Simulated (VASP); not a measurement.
PbTe (rock salt): the mBJ gap over mesh and path against the volume, with the cell scaled uniformly; PBEsol's own equilibrium is at 33.406 Å³/atom. VASP (PAW), 400 eV cut-off, 8×8×8 Γ-centred mesh, Gaussian smearing of 0.050 eV, potentials Te Pb_d, without spin–orbit coupling, which would narrow the gap of PbTe strongly. mBJ is a potential without an energy functional, so only the levels count.  Fit the value as a straight line in ln V.

| V (Å³/atom) | mBJ gap over mesh and path (eV) |
|---|---|
| 29.397 | 0.714 |
| 30.4 | 0.827 |
| 31.402 | 0.928 |
| 32.404 | 1.018 |
| 33.406 | 1.097 |
| 34.408 | 1.167 |

Question: Fit the rows as the text says and predict the value at 35.41.

Answer: The slope against ln V is 2.88 eV, the volume deformation potential of this gap. The line misses the rows by up to 0.013 and gives 1.263 at 35.41. The run gave 1.229, -0.034 from the line.

Left out are failed runs and those whose mesh is unfit for this quantity.

The compound is PbTe in the rock salt structure.
